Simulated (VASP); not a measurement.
# SbRu (Fm-3m) in VASP: a series of runs

Runs on SbRu. Level: PBE. Tasks: single point.

All numbers are computed with VASP 6.6.1; they aren't measurements. Logs are shortened: lines on timing, memory, paths and dates and some standing lists are left out, and cuts for length are marked.

### 1 The cell of the first run

It takes space group Fm-3m (No. 225, cubic). Conventional cell: a = 5.420 Å, b = 5.420 Å, c = 5.420 Å, α = 90.00°, β = 90.00°, γ = 90.00°. Within 3.6 Å of Ru (site symmetry m-3m) lie 6 Sb at 2.71 Å. Sb (site symmetry m-3m) has 6 Ru at 2.71 Å within 3.6 Å.

### 2 Single point, PBE (19.91 Å³/atom)

Contents of INCAR:

```
SYSTEM = SbRu
PREC = Accurate ; ENCUT = 500
EDIFF = 1E-6 ; ISMEAR = 0
SIGMA = 0.05 ; LREAL = .FALSE.
LASPH = .TRUE. ; NELM = 120
ALGO = Normal ; ISIF = 2
LWAVE = .FALSE. ; LCHARG = .FALSE.
GGA = PE ; NBANDS = 16
GGA_COMPAT = .FALSE.
```

Contents of KPOINTS:

```
Automatic mesh
0
G
  12 12 12
  0 0 0
```

Contents of POSCAR:

```
SbRu
1.0
    0.0000000000      2.7101529304      2.7101529304
    2.7101529304      0.0000000000      2.7101529304
    2.7101529304      2.7101529304      0.0000000000
Ru Sb
1 1
Direct
    0.5000000000      0.5000000000      0.5000000000
    0.0000000000      0.0000000000      0.0000000000
```

Potentials or basis: VASP PAW PBE potentials, release 64 (Ru_pv, Sb).

Started as:

```sh
> cat potpaw_PBE.64/Ru_pv/POTCAR potpaw_PBE.64/Sb/POTCAR > POTCAR
> mpirun -np 1 vasp_std > vasp.out
```

OUTCAR:

```text
SYSTEM = SbRu
   PREC = Accurate
   ENCUT = 500
   EDIFF = 1E-6
   ISMEAR = 0
   LREAL = .FALSE.
   LASPH = .TRUE.
   NELM = 120
   ISIF = 2
   GGA = PE

 ion  position               nearest neighbor table
   1  0.500  0.500  0.500-   2 2.71   2 2.71   2 2.71   2 2.71   2 2.71   2 2.71
   2  0.000  0.000  0.000-   1 2.71   1 2.71   1 2.71   1 2.71   1 2.71   1 2.71

  LATTYP: Found a face centered cubic cell.
 ALAT       =     5.4203058608

  Lattice vectors:

 A1 = (   0.0000000000,   2.7101529304,   2.7101529304)
 A2 = (   2.7101529304,   0.0000000000,   2.7101529304)
 A3 = (   2.7101529304,   2.7101529304,   0.0000000000)

Analysis of symmetry for initial positions (statically):
=====================================================================
 Subroutine PRICEL returns:
 Original cell was already a primitive cell.

 Routine SETGRP: Setting up the symmetry group for a
 face centered cubic supercell.

 Subroutine GETGRP returns: Found 48 space group operations
 (whereof 48 operations were pure point group operations)
 out of a pool of 48 trial point group operations.

The static configuration has the point symmetry O_h .

Analysis of symmetry for dynamics (positions and initial velocities):
=====================================================================
 Subroutine PRICEL returns:
 Original cell was already a primitive cell.

 Routine SETGRP: Setting up the symmetry group for a
 face centered cubic supercell.

 Subroutine GETGRP returns: Found 48 space group operations
 (whereof 48 operations were pure point group operations)
 out of a pool of 48 trial point group operations.

The dynamic configuration has the point symmetry O_h .

 Subroutine INISYM returns: Found 48 space group operations
 (whereof 48 operations are pure point group operations),
 and found     1 'primitive' translations

----------------------------------------------------------------------------------------

                                     Primitive cell

  volume of cell :      39.8118

  direct lattice vectors                    reciprocal lattice vectors
     0.000000000  2.710152930  2.710152930    -0.184491434  0.184491434  0.184491434
     2.710152930  0.000000000  2.710152930     0.184491434 -0.184491434  0.184491434
     2.710152930  2.710152930  0.000000000     0.184491434  0.184491434 -0.184491434

  length of vectors
     3.832735030  3.832735030  3.832735030     0.319548537  0.319548537  0.319548537

  position of ions in fractional coordinates (direct lattice)
     0.500000000  0.500000000  0.500000000
     0.000000000  0.000000000  0.000000000

[... 78 lines left out ...]
   EDIFFG = 0.1E-04   stopping-criterion for IOM
   NSW    =      0    number of steps for IOM
   IBRION =     -1    ionic relax: 0-MD 1-quasi-New 2-CG
   NFREE  =      0    steps in history (QN), initial steepest desc. (CG)
   ISIF   =      2    stress and relaxation
   ISYM   =      2    0-nonsym 1-usesym 2-fastsym
   POTIM  = 0.5000    time-step for ionic-motion
   TEBEG  =    0.0;   TEEND  =   0.0 temperature during run
   PSTRESS=    0.0 pullay stress
   NELECT =      19.0000    total number of electrons
   NUPDOWN=      -1.0000    fix difference up-down
   EMIN   =  10.00;   EMAX   =-10.00  energy-range for DOS
   EFERMI =   0.00;   METHOD = LEGACY
   ISMEAR =     0;   SIGMA  =   0.05  broadening in eV -4-tet -1-fermi 0-gaus
   EFERMI_NEDOS =   21; number of points for ismear=-14 and -15
   IALGO  =     38    algorithm
   IMIX   =      4    mixing-type and parameters
     AMIX     =   0.40;   BMIX     =  1.00
     AMIX_MAG =   1.60;   BMIX_MAG =  1.00
  volume/ion in A,a.u.               =      19.91       134.33
  Fermi-wavevector in a.u.,A,eV,Ry     =   1.279349  2.417618 22.269103  1.636733
  Thomas-Fermi vector in A             =   2.411839
   LORBIT       =      0    0 simple, 1 ext, 2 COOP (PROOUT), +10 PAW based schemes
   GGA     = PE    functional components
   LHFCALC =     F    Hartree Fock is set to
   AEXX    =    0.0000 exact exchange contribution
   IVDW    =     0    specifies the selected vdW correction
   LEPSILON=     F    determine dielectric tensor
   LRPA    =     F    only Hartree local field effects (RPA)
 non-spin polarized calculation
 Gauss-broadening in eV      SIGMA  =   0.05
  energy-cutoff  :      500.00
  volume of cell :       39.81
 maximum number of plane-waves:      1036
   NGX = 13   NGY = 13   NGZ = 13

 number of electron      18.9999992 magnetization

 Free energy of the ion-electron system (eV)
  ---------------------------------------------------
  ext. energy  EPLUGINS =         0.00000000
  ---------------------------------------------------
  free energy    TOTEN  =       -12.55367734 eV

  energy without entropy =      -12.54952317  energy(sigma->0) =      -12.55160025

 E-fermi :   9.7702     XC(G=0): -11.5882

 val. band max:        9.7549776481   @ k =  -0.3333   0.3333   0.0833
 cond. band min:       9.7719390118   @ k =   0.4167   0.1667   0.0000
 fundamental gap:      0.0169613636
 Fermi energy:         9.7701939032

 k-point     1 :       0.0000    0.0000    0.0000
  band No.  band energies     occupation
      1     -32.1674      2.00000
      2     -32.1674      2.00000
      3     -32.1674      2.00000
      4      -2.1454      2.00000
      5       7.9830      2.00000
      6       7.9830      2.00000
[... 433 lines left out ...]
      3     -32.1682      2.00000
      4       0.3781      2.00000
      5       4.0847      2.00000
      6       6.0563      2.00000
[... 8 lines left out ...]
     15      18.4418      0.00000
     16      21.4225      0.00000

 [... further k-points ...]

------------------------ aborting loop because EDIFF is reached ----------------------------------------

  FORCE on cell =-STRESS in cart. coord.  units (eV):
  Direction    XX          YY          ZZ          XY          YZ          ZX
  --------------------------------------------------------------------------------------
  -------------------------------------------------------------------------------------
  Total       -0.6918012     -0.6918012     -0.6918012      0.0000000      0.0000000      0.0000000
  in kB      -27.8407230    -27.8407230    -27.8407230      0.0000000      0.0000000      0.0000000
  external PRESSURE =     -27.8407230 kB  Pullay stress =       0.0000000 kB

 VOLUME and BASIS-vectors are now :
 -----------------------------------------------------------------------------
  energy-cutoff  :      500.00
  volume of cell :       39.81
      direct lattice vectors                 reciprocal lattice vectors
     0.000000000  2.710152930  2.710152930    -0.184491434  0.184491434  0.184491434
     2.710152930  0.000000000  2.710152930     0.184491434 -0.184491434  0.184491434
     2.710152930  2.710152930  0.000000000     0.184491434  0.184491434 -0.184491434

 POSITION                                       TOTAL-FORCE (eV/Angst)
 -----------------------------------------------------------------------------------
      2.71015      2.71015      2.71015        -0.000000      0.000000     -0.000000
      0.00000      0.00000      0.00000         0.000000     -0.000000      0.000000
 -----------------------------------------------------------------------------------
    total drift:                                0.000000      0.000000      0.000000

  FREE ENERGIE OF THE ION-ELECTRON SYSTEM (eV)
  ---------------------------------------------------
  free  energy   TOTEN  =       -12.5536773405 eV

  energy  without entropy=      -12.5495231682  energy(sigma->0) =      -12.55160025
```

OSZICAR:

```text
N       E                     dE             d eps       ncg     rms          rms(c)
DAV:   1     0.119249859567E+03    0.11925E+03   -0.99710E+03  2448   0.103E+03
DAV:   2    -0.105460578730E+02   -0.12980E+03   -0.12627E+03  2728   0.287E+02
DAV:   3    -0.126486986904E+02   -0.21026E+01   -0.20829E+01  2776   0.395E+01
DAV:   4    -0.126727529197E+02   -0.24054E-01   -0.24051E-01  3064   0.429E+00
DAV:   5    -0.126733401050E+02   -0.58719E-03   -0.58718E-03  2856   0.630E-01    0.774E+00
DAV:   6    -0.125878117576E+02    0.85528E-01   -0.33140E-01  2560   0.592E+00    0.344E+00
DAV:   7    -0.125634692876E+02    0.24342E-01   -0.79242E-02  2488   0.275E+00    0.262E+00
DAV:   8    -0.125537728480E+02    0.96964E-02   -0.43207E-02  2800   0.195E+00    0.207E-01
DAV:   9    -0.125536628411E+02    0.11001E-03   -0.81332E-04  2688   0.230E-01    0.894E-02
DAV:  10    -0.125536764501E+02   -0.13609E-04   -0.92936E-05  3192   0.887E-02    0.118E-02
DAV:  11    -0.125536773405E+02   -0.89033E-06   -0.40760E-06  2712   0.213E-02
   1 F= -.12553677E+02 E0= -.12551600E+02  d E =-.415417E-02
```

stdout:

```text
POSCAR found type information on POSCAR RuSb
 POSCAR found :  2 types and       2 ions
 scaLAPACK will be used
 LDA part: xc-table for (Slater+PW92), standard interpolation
 POSCAR, INCAR and KPOINTS ok, starting setup
 FFT: planning ... GRIDC
 FFT: planning ... GRID_SOFT
 FFT: planning ... GRID
 WAVECAR not read
 entering main loop
```

Run time: 31 s. Hardware: 1 thread of Intel Xeon 8481C, shared host; peak memory 0.19 GiB.

Results:

```yaml
Free_energy: -12.5537 eV
Pressure: -2.8 GPa
Band_gap_on_the_k_mesh: zero (an odd number of electrons rules out a gap without spin polarisation)
```

Levels at points of the mesh, in eV from the Fermi level:
| k point | band 5 | band 6 | band 7 | band 8 | band 9 | band 10 | band 11 | band 12 | band 13 | band 14 |
| --- | --- | --- | --- | --- | --- | --- | --- | --- | --- | --- |
| (0.00, 0.00, 0.00) | -1.79 | -1.79 | -1.79 | -1.58 | -1.58 | 1.72 | 1.72 | 1.72 | 7.21 | 7.98 |
| (0.50, 0.00, 0.00) | -6.14 | -3.65 | -3.65 | -0.81 | -0.81 | -0.10 | 4.62 | 5.72 | 5.72 | 6.57 |
| (0.50, 0.50, 0.00) | -4.45 | -2.82 | -1.09 | -1.06 | -1.06 | -0.40 | -0.40 | 0.73 | 3.51 | 8.05 |

Caveat: spin-orbit coupling is left out, which moves the levels of the heavy elements; an odd number of electrons without spin polarisation forces a metal; a magnetic or distorted state may lie lower.

### 3 Single point, PBE

This run uses another cell than the first one, of 19.52 Å³/atom.

Contents of INCAR:

```
SYSTEM = SbRu
ALGO = Normal
EDIFF = 1E-6
ENCUT = 500
GGA = PE
GGA_COMPAT = .FALSE.
ISIF = 2
ISMEAR = 0
LASPH = .TRUE.
LCHARG = .FALSE.
LREAL = .FALSE.
LWAVE = .FALSE.
NBANDS = 16
NELM = 120
PREC = Accurate
SIGMA = 0.05
```

Contents of KPOINTS:

```
k-points
0
G
  12 12 12
  0 0 0
```

Contents of POSCAR:

```
SbRu
1.0
    0.0000000000      2.6923224607      2.6923224607
    2.6923224607      0.0000000000      2.6923224607
    2.6923224607      2.6923224607      0.0000000000
Ru Sb
1 1
Direct
    0.5000000000      0.5000000000      0.5000000000
    0.0000000000      0.0000000000      0.0000000000
```

Potentials or basis: VASP PAW PBE potentials, release 64 (Ru_pv, Sb).

Started as:

```sh
> cat potpaw_PBE.64/Ru_pv/POTCAR potpaw_PBE.64/Sb/POTCAR > POTCAR
> mpirun -np 1 vasp_std > vasp.out
```

Wall time 24 s (1 thread of Intel Xeon 8481C, shared host); peak memory 0.19 GiB.

It converged, with:

| Item | Value |
| --- | --- |
| Free energy | -12.5611 eV |
| Pressure | -0.2 GPa |
| Band gap on the k mesh | zero (an odd number of electrons rules out a gap without spin polarisation) |

Levels at points of the mesh, in eV from the Fermi level:
```csv
k point,band 5,band 6,band 7,band 8,band 9,band 10,band 11,band 12,band 13,band 14
"(0.00, 0.00, 0.00)",-1.86,-1.86,-1.86,-1.62,-1.62,1.77,1.77,1.77,7.46,7.94
"(0.50, 0.00, 0.00)",-6.28,-3.74,-3.74,-0.84,-0.84,-0.10,4.65,5.87,5.87,6.62
"(0.50, 0.50, 0.00)",-4.55,-2.93,-1.12,-1.08,-1.08,-0.42,-0.42,0.77,3.64,8.14
```

Caveat: spin-orbit coupling is left out, which moves the levels of the heavy elements; an odd number of electrons without spin polarisation forces a metal; a magnetic or distorted state may lie lower.

### 4 Single point, PBE

This run uses another cell than the first one, of 19.52 Å³/atom.

Contents of INCAR:

```
  PREC = Accurate
  ENCUT = 500
  EDIFF = 1E-6
  ISMEAR = 1
  SIGMA = 0.005
  LREAL = F
  LASPH = T
  NELM = 120
  ALGO = Normal
  ISIF = 2
  LWAVE = F
  LCHARG = F
  GGA = PE
  NBANDS = 16
  GGA_COMPAT = F
```

Contents of KPOINTS:

```
regular mesh
0
Gamma
  12 12 12
```

POSCAR is that of step 3.

Started as:

```sh
> cat potpaw_PBE.64/Ru_pv/POTCAR potpaw_PBE.64/Sb/POTCAR > POTCAR
> mpirun -np 1 vasp_std > vasp.out
```

It took 50 s on 1 thread of Intel Xeon 8481C, shared host; peak memory 0.19 GiB.

It converged, with:

```
Free energy            : -12.5589 eV
Pressure               : -0.3 GPa
Band gap on the k mesh : zero (an odd number of electrons rules out a gap without spin polarisation)
```

Levels at points of the mesh, in eV from the Fermi level:
| k point | band 5 | band 6 | band 7 | band 8 | band 9 | band 10 | band 11 | band 12 | band 13 | band 14 |
| --- | --- | --- | --- | --- | --- | --- | --- | --- | --- | --- |
| (0.00, 0.00, 0.00) | -1.84 | -1.84 | -1.84 | -1.61 | -1.61 | 1.78 | 1.78 | 1.78 | 7.47 | 7.95 |
| (0.50, 0.00, 0.00) | -6.26 | -3.73 | -3.73 | -0.83 | -0.83 | -0.09 | 4.66 | 5.88 | 5.88 | 6.63 |
| (0.50, 0.50, 0.00) | -4.54 | -2.91 | -1.11 | -1.07 | -1.07 | -0.40 | -0.40 | 0.78 | 3.65 | 8.15 |

Caveat: spin-orbit coupling is left out, which moves the levels of the heavy elements; an odd number of electrons without spin polarisation forces a metal; a magnetic or distorted state may lie lower.

### 5 Summary

| cell | smearing | gap on the mesh (eV) | pressure (GPa) |
| --- | --- | --- | --- |
| a = 3.833 Å, angles 60.0°, 2 atoms | gaussian 0.05 eV | none | -2.8 |
| a = 3.808 Å, angles 60.0°, 2 atoms | gaussian 0.05 eV | none | -0.2 |
| a = 3.808 Å, angles 60.0°, 2 atoms | methfessel-paxton 0.005 eV | none | -0.3 |

Alike in all rows: task single point; level PBE; potentials or basis VASP PAW PBE potentials, release 64 (Ru_pv, Sb); no spin polarisation; k mesh 12 × 12 × 12; cutoff (eV) 500.

Caveats: spin-orbit coupling is left out, which moves the levels of the heavy elements; an odd number of electrons without spin polarisation forces a metal; a magnetic or distorted state may lie lower.

Absolute energies hang on the potentials; compare differences alone.

The gap in the log of VASP goes by the Fermi energy; the results here count the filled bands.